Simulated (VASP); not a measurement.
**B9CN9O2: single point with PBEsol**

B9CN9O2, a slab with vacuum:

```
B N C O
1.0
     7.53000    0.00000    0.00000
    -3.76500    6.52117    0.00000
     0.00000    0.00000   13.00000
B N C O
9 9 1 2
Direct
  0.00077 0.00138 0.06387
  0.00080 0.33466 0.06362
  0.00086 0.66794 0.06375
  0.33418 0.00128 0.06374
  0.33397 0.33467 0.06406
  0.33415 0.66799 0.06373
  0.66748 0.00134 0.06361
  0.66761 0.33454 0.06405
  0.66746 0.66817 0.06402
  0.22304 0.11246 0.06400
  0.22301 0.44577 0.06357
  0.22303 0.77911 0.06360
  0.55636 0.11243 0.06353
  0.55638 0.44577 0.06496
  0.55637 0.77914 0.06353
  0.88970 0.11244 0.06361
  0.88972 0.44578 0.06348
  0.88968 0.77910 0.06406
  0.57335 0.46190 0.32353
  0.48147 0.54908 0.32364
  0.66524 0.37472 0.32403
```

The cell was built by a generator and needn't be a form met in nature.

```yaml
Program: VASP 6.6.1
Task: single point
Functional: PBEsol
Potentials_or_basis: VASP PAW PBE potentials, release 64 (B, N, C, O)
Cutoff: 520 eV
k_mesh: 2 × 2 × 1
Occupations: fermi-dirac, width 0.02 eV
Spin: no spin polarisation
```

| Item | Value |
| --- | --- |
| Largest force | 0.715 eV/Å |
| Band gap on the k mesh | 4.47 eV, direct |

Forces in eV/Å, atoms in the order of the input:
```
B   -0.004  0.001  0.001
B   -0.004  0.003 -0.001
B    0.005 -0.006  0.000
B    0.008 -0.001  0.000
B   -0.009 -0.001 -0.002
B    0.000  0.003  0.001
B   -0.005  0.003  0.000
B    0.012 -0.004  0.000
B   -0.005  0.008  0.000
N   -0.001  0.004  0.004
N    0.005 -0.002 -0.002
N   -0.002  0.001  0.003
N   -0.003  0.000  0.001
N   -0.002  0.001 -0.006
N    0.003 -0.003 -0.005
N    0.003 -0.001  0.003
N   -0.002  0.001 -0.002
N   -0.002 -0.001  0.003
C    0.000 -0.004  0.002
O   -0.622  0.349  0.000
O    0.624 -0.349  0.000
```

Levels at points of the mesh, in eV from the valence-band top:
| k point | band 41 | band 42 | band 43 | band 44 | band 45 | band 46 | band 47 | band 48 |
| --- | --- | --- | --- | --- | --- | --- | --- | --- |
| (0.00, 0.00, 0.00) | -1.33 | -1.33 | -0.01 | 0.00 | 4.47 | 4.60 | 4.61 | 5.50 |
| (0.50, 0.00, 0.00) | -1.08 | -1.08 | -1.07 | -0.91 | 4.71 | 5.13 | 5.35 | 5.37 |
| (0.00, 0.50, 0.00) | -1.08 | -1.08 | -1.07 | -0.91 | 4.71 | 5.13 | 5.36 | 5.37 |
| (0.50, 0.50, 0.00) | -1.09 | -1.07 | -1.06 | -0.92 | 4.72 | 5.05 | 5.33 | 5.37 |

It took 7.5 min on 1 thread of Intel(R) Xeon(R) Platinum 8259CL CPU @ 2.50GHz (Skylake/Cascade Lake), on a shared host, peak memory 0.71 GiB.

Caveat: the k mesh is coarse (spacing up to 0.48 Å⁻¹), so the values aren't converged; the standard files for N, O and F lose accuracy on very short bonds; the PAW data sets were made with another functional, which shifts forces and pressure a little. PBEsol gaps usually lie below the measured ones, often by a third to a half.
